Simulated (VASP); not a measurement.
# Sr4Zr3TiO12 (Im-3m) in VASP: a series of runs, part 2 of 2

VASP 6.6.1.

### Step 3. Relaxation of cell and atoms, PBEsol

The input, INCAR:

```
PREC     = Accurate       # precision mode
ENCUT    = 600            # plane-wave cutoff, eV
EDIFF    = 1E-6           # SCF threshold, eV
ISMEAR   = 0              # smearing method
SIGMA    = 0.02           # smearing width, eV
LREAL    = Auto         
LASPH    = True           # aspherical terms in the spheres
NELM     = 100            # most SCF steps
ALGO     = Normal         # electronic algorithm
ISIF     = 3              # what is computed and relaxed
LWAVE    = False          # write WAVECAR
LCHARG   = False          # write CHGCAR
GGA      = PS             # functional
IBRION   = 2              # ionic algorithm
NSW      = 100            # ionic steps
EDIFFG   = -0.005         # ionic threshold
```

The input, KPOINTS:

```
Automatic mesh
0
Gamma
  4 4 4
```

The input, POSCAR:

```
Sr4Zr3TiO12
1.0
   -4.0711229933      4.0711229933      4.0711229933
    4.0711229933     -4.0711229933      4.0711229933
    4.0711229933      4.0711229933     -4.0711229933
Sr Zr Ti O
4 3 1 12
Direct
    0.5000000000      0.5000000000      0.5000000000
    0.0000000000      0.0000000000      0.5000000000
    0.0000000000      0.5000000000      0.0000000000
    0.5000000000      0.0000000000      0.0000000000
    0.0000000000      0.0000000000      0.0000000000
    0.5000000000      0.5000000000      0.0000000000
    0.5000000000      0.0000000000      0.5000000000
    0.0000000000      0.5000000000      0.5000000000
    0.0000000000      0.2577770849      0.2577770849
    0.5000000000      0.7500000000      0.2500000000
    0.5000000000      0.2500000000      0.7500000000
    0.0000000000      0.7422229151      0.7422229151
    0.2500000000      0.0000000000      0.2500000000
    0.7577770849      0.5000000000      0.2577770849
    0.7500000000      0.0000000000      0.7500000000
    0.2422229151      0.5000000000      0.7422229151
    0.2500000000      0.2500000000      0.0000000000
    0.7500000000      0.7500000000      0.0000000000
    0.7577770849      0.2577770849      0.5000000000
    0.2422229151      0.7422229151      0.5000000000
```

Potentials or basis: VASP PAW PBE potentials, release 64 (Sr_sv, Zr_sv, Ti_sv, O).

The run is started by

```sh
cat potpaw_PBE.64/Sr_sv/POTCAR potpaw_PBE.64/Zr_sv/POTCAR potpaw_PBE.64/Ti_sv/POTCAR potpaw_PBE.64/O/POTCAR > POTCAR
mpirun -np 1 vasp_std > vasp.out
```

OUTCAR:

```text
PREC = Accurate
   ENCUT = 600
   EDIFF = 1E-6
   ISMEAR = 0
   LREAL = Auto
   LASPH = True
   NELM = 100
   ISIF = 3
   GGA = PS
   IBRION = 2
   NSW = 100
   EDIFFG = -0.005

 ion  position               nearest neighbor table
   1  0.500  0.500  0.500-  15 2.88  13 2.88  10 2.88  18 2.88  17 2.88  11 2.88  14 2.88  19 2.88
                            20 2.88  12 2.88  16 2.88   9 2.88   5 3.53   6 3.53   6 3.53   7 3.53
   2  0.000  0.000  0.500-  11 2.88  10 2.88  15 2.88  17 2.88  18 2.88  13 2.88   9 2.88  19 2.88
                            20 2.88  12 2.88  14 2.88  16 2.88   5 3.53   5 3.53   6 3.53   8 3.53
   3  0.000  0.500  0.000-  10 2.88  13 2.88  15 2.88  11 2.88  17 2.88  18 2.88  12 2.88   9 2.88
                            20 2.88  19 2.88  14 2.88  16 2.88   5 3.53   8 3.53   6 3.53   5 3.53
   4  0.500  0.000  0.000-  10 2.88  11 2.88  13 2.88  15 2.88  17 2.88  18 2.88  14 2.88   9 2.88
                            16 2.88  12 2.88  19 2.88  20 2.88   5 3.53   7 3.53   6 3.53   6 3.53
[... 506 lines left out ...]
 E-fermi :   3.9747     XC(G=0): -11.0465

 val. band max:        3.8221739100   @ k =   0.5000   0.5000   0.5000
 cond. band min:       6.5321352182   @ k =   0.0000   0.0000   0.0000
 fundamental gap:      2.7099613082
 Fermi energy:         3.9746618329

 k-point     1 :       0.0000    0.0000    0.0000
  band No.  band energies     occupation
      1     -52.1847      2.00000
      2     -42.9487      2.00000
      3     -42.9405      2.00000
      4     -42.9405      2.00000
      5     -29.3516      2.00000
      6     -29.3290      2.00000
[... 749 lines left out ...]
     91       9.6314      0.00000
     92       9.9871      0.00000
 [bands above 92 left out]

------------------------ aborting loop because EDIFF is reached ----------------------------------------

  FORCE on cell =-STRESS in cart. coord.  units (eV):
  Direction    XX          YY          ZZ          XY          YZ          ZX
  --------------------------------------------------------------------------------------
  -------------------------------------------------------------------------------------
  Total        0.0292320      0.0292320      0.0292320      0.0000000     -0.0000000     -0.0000000
  in kB        0.1730636      0.1730636      0.1730636      0.0000000     -0.0000000     -0.0000000
  external PRESSURE =       0.1730636 kB  Pullay stress =       0.0000000 kB
[... 35 lines left out ...]
  FREE ENERGIE OF THE ION-ELECTRON SYSTEM (eV)
  ---------------------------------------------------
  free  energy   TOTEN  =      -171.2101544043 eV

  energy  without entropy=     -171.2101544043  energy(sigma->0) =     -171.21015440

 reached required accuracy - stopping structural energy minimisation
```

CONTCAR:

```text
Sr4Zr3TiO12
   1.00000000000000
    -4.0747509612141837    4.0747509612141837    4.0747509612141837
     4.0747509612141837   -4.0747509612141837    4.0747509612141837
     4.0747509612141837    4.0747509612141837   -4.0747509612141837
  Sr              Zr              Ti              O
     4     3     1    12
Direct
     0.5000000000000000    0.5000000000000000    0.5000000000000000
     0.0000000000000000    0.0000000000000000    0.5000000000000000
     0.0000000000000000    0.5000000000000000    0.0000000000000000
     0.5000000000000000    0.0000000000000000    0.0000000000000000
     0.0000000000000000    0.0000000000000000    0.0000000000000000
     0.5000000000000000    0.5000000000000000    0.0000000000000000
[... 12 lines left out ...]
     0.7577285260876506    0.2577285260876507    0.5000000000000000
     0.2422714739123494    0.7422714739123494    0.5000000000000000

  0.00000000E+00  0.00000000E+00  0.00000000E+00
  0.00000000E+00  0.00000000E+00  0.00000000E+00
  0.00000000E+00  0.00000000E+00  0.00000000E+00
  0.00000000E+00  0.00000000E+00  0.00000000E+00
  0.00000000E+00  0.00000000E+00  0.00000000E+00
  0.00000000E+00  0.00000000E+00  0.00000000E+00
[... 12 lines left out ...]
  0.00000000E+00  0.00000000E+00  0.00000000E+00
  0.00000000E+00  0.00000000E+00  0.00000000E+00
```

Run time: 21 min. Hardware: 1 thread of Intel Xeon Platinum 8488C (Sapphire Rapids), shared host; peak memory 0.54 GiB.

Results:

* Free energy: -171.2102 eV
* Relaxed volume: 13.53 Å³/atom
* Relaxed cell: a = 7.058 Å, b = 7.058 Å, c = 7.058 Å, α = 109.47°, β = 109.47°, γ = 109.47°
* Space group after relaxing (to 0.05 Å): Im-3m (No. 229)
* Energy gained by relaxing: 0.1 meV/atom
* Ionic steps: 6
* Pressure after relaxing: 0.0 GPa
* Band gap on the k mesh: 2.71 eV, indirect (least direct gap 2.79 eV)

Forces in eV/Å, atoms in the order of the input:
```
Sr   0.000  0.000  0.000
Sr   0.000  0.000  0.000
Sr   0.000  0.000  0.000
Sr   0.000  0.000  0.000
Zr   0.000  0.000  0.000
Zr   0.000  0.000  0.000
Zr   0.000  0.000  0.000
Ti   0.000  0.000  0.000
O    0.002  0.000  0.000
O    0.000  0.000  0.000
O    0.000  0.000  0.000
O   -0.002  0.000  0.000
O    0.000  0.000  0.000
O    0.000  0.002  0.000
O    0.000  0.000  0.000
O    0.000 -0.002  0.000
O    0.000  0.000  0.000
O    0.000  0.000  0.000
O    0.000  0.000  0.002
O    0.000  0.000 -0.002
```

Step by step:
```csv
step,energy change (eV),largest force (eV/Å),pressure (GPa),volume (Å³)
1,0.0000,0.0071,0.48,269.90
2,0.0002,0.0033,-0.52,271.49
3,-0.0011,0.0056,0.00,270.65
4,-0.0011,0.0054,0.00,270.64
5,-0.0011,0.0057,0.01,270.62
6,-0.0011,0.0023,0.02,270.62
```

Final structure:
```cif
data_structure
_symmetry_space_group_name_H-M 'P 1'
_symmetry_Int_Tables_number 1
_cell_length_a 7.0577
_cell_length_b 7.0577
_cell_length_c 7.0577
_cell_angle_alpha 109.471
_cell_angle_beta 109.471
_cell_angle_gamma 109.471
_cell_volume 270.62
loop_
_atom_site_label
_atom_site_type_symbol
_atom_site_fract_x
_atom_site_fract_y
_atom_site_fract_z
_atom_site_occupancy
Sr1 Sr 0.50000 0.50000 0.50000 1
Sr2 Sr 0.00000 0.00000 0.50000 1
Sr3 Sr 0.00000 0.50000 0.00000 1
Sr4 Sr 0.50000 0.00000 0.00000 1
Zr1 Zr 0.00000 0.00000 0.00000 1
Zr2 Zr 0.50000 0.50000 0.00000 1
Zr3 Zr 0.50000 0.00000 0.50000 1
Ti1 Ti 0.00000 0.50000 0.50000 1
O1 O 0.00000 0.25773 0.25773 1
O2 O 0.50000 0.75000 0.25000 1
O3 O 0.50000 0.25000 0.75000 1
O4 O 0.00000 0.74227 0.74227 1
O5 O 0.25000 0.00000 0.25000 1
O6 O 0.75773 0.50000 0.25773 1
O7 O 0.75000 0.00000 0.75000 1
O8 O 0.24227 0.50000 0.74227 1
O9 O 0.25000 0.25000 0.00000 1
O10 O 0.75000 0.75000 0.00000 1
O11 O 0.75773 0.25773 0.50000 1
O12 O 0.24227 0.74227 0.50000 1
```

Caveat: the PAW data sets were made with another functional, which shifts forces and pressure a little.

### Step 4. Single point, PBEsol

The input, INCAR:

```
SYSTEM = Sr4Zr3TiO12
  ALGO = Normal
  EDIFF = 1E-7
  ENCUT = 520
  GGA = PS
  ISIF = 2
  ISMEAR = 0
  LASPH = .TRUE.
  LCHARG = .FALSE.
  LREAL = Auto
  LWAVE = .FALSE.
  NBANDS = 96
  NELM = 100
  PREC = Accurate
  SIGMA = 0.02
```

The input, KPOINTS:

```
k-points
0
G
  4 4 4
  0 0 0
```

The input, POSCAR:

```
Sr4Zr3TiO12
1.0
   -4.0720720084      4.0720720084      4.0720720084
    4.0720720084     -4.0720720084      4.0720720084
    4.0720720084      4.0720720084     -4.0720720084
Sr Zr Ti O
4 3 1 12
Direct
    0.5000000000      0.5000000000      0.5000000000
    0.0000000000      0.0000000000      0.5000000000
    0.0000000000      0.5000000000      0.0000000000
    0.5000000000      0.0000000000      0.0000000000
    0.0000000000      0.0000000000      0.0000000000
    0.5000000000      0.5000000000      0.0000000000
    0.5000000000      0.0000000000      0.5000000000
    0.0000000000      0.5000000000      0.5000000000
    0.0000000000      0.2577743703      0.2577743703
    0.5000000000      0.7500000000      0.2500000000
    0.5000000000      0.2500000000      0.7500000000
    0.0000000000      0.7422256297      0.7422256297
    0.2500000000      0.0000000000      0.2500000000
    0.7577743703      0.5000000000      0.2577743703
    0.7500000000      0.0000000000      0.7500000000
    0.2422256297      0.5000000000      0.7422256297
    0.2500000000      0.2500000000      0.0000000000
    0.7500000000      0.7500000000      0.0000000000
    0.7577743703      0.2577743703      0.5000000000
    0.2422256297      0.7422256297      0.5000000000
```

The run is started by

```sh
cat potpaw_PBE.64/Sr_sv/POTCAR potpaw_PBE.64/Zr_sv/POTCAR potpaw_PBE.64/Ti_sv/POTCAR potpaw_PBE.64/O/POTCAR > POTCAR
mpirun -np 1 vasp_std > vasp.out
```

Wall time 8.9 min (1 thread of Intel Xeon Platinum 8488C (Sapphire Rapids), shared host); peak memory 0.46 GiB.

It converged, with:

| Quantity | Value |
| --- | --- |
| Free energy | -171.1873 eV |
| Pressure | 0.5 GPa |
| Largest force | 0.010 eV/Å |
| Band gap on the k mesh | 2.71 eV, indirect (least direct gap 2.80 eV) |

Forces in eV/Å, atoms in the order of the input:
```
Sr   0.000  0.000  0.000
Sr   0.000  0.000  0.000
Sr   0.000  0.000  0.000
Sr   0.000  0.000  0.000
Zr   0.000  0.000  0.000
Zr   0.000  0.000  0.000
Zr   0.000  0.000  0.000
Ti   0.000  0.000  0.000
O   -0.010  0.000  0.000
O    0.000  0.000  0.000
O    0.000  0.000  0.000
O    0.010  0.000  0.000
O    0.000  0.000  0.000
O    0.000 -0.010  0.000
O    0.000  0.000  0.000
O    0.000  0.010  0.000
O    0.000  0.000  0.000
O    0.000  0.000  0.000
O    0.000  0.000 -0.010
O    0.000  0.000  0.010
```

Levels at points of the mesh, in eV from the valence-band top:
| k point | band 76 | band 77 | band 78 | band 79 | band 80 | band 81 | band 82 | band 83 | band 84 | band 85 |
| --- | --- | --- | --- | --- | --- | --- | --- | --- | --- | --- |
| (0.00, 0.00, 0.00) | -0.32 | -0.32 | -0.08 | -0.08 | -0.08 | 2.71 | 2.71 | 2.71 | 4.59 | 4.59 |
| (0.50, 0.00, 0.00) | -0.60 | -0.60 | -0.59 | -0.54 | -0.35 | 3.38 | 3.48 | 3.51 | 4.53 | 4.56 |
| (0.50, 0.50, 0.50) | -0.51 | -0.51 | 0.00 | 0.00 | 0.00 | 3.00 | 3.00 | 3.00 | 4.78 | 4.78 |

Caveat: the PAW data sets were made with another functional, which shifts forces and pressure a little. A k mesh can miss the band edges.
